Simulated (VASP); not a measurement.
Level of theory: PBE GGA, VASP's PBE PAW potentials (set 64) (plane waves; VASP). Each cell was relaxed at this level, without spin-orbit coupling.

Task: Which of these comes out without a gap?
(A) CsI, Pm-3m (221)
(B) Rh, Fm-3m (225)
(C) AgBr, Fm-3m (225)
(D) MgTe, P6_3mc (186)

Result: B, Rh, Fm-3m (225). The others have gaps of 2.36 eV (MgTe, P6_3mc (186)), 3.67 eV (CsI, Pm-3m (221)), 0.68 eV (AgBr, Fm-3m (225)).
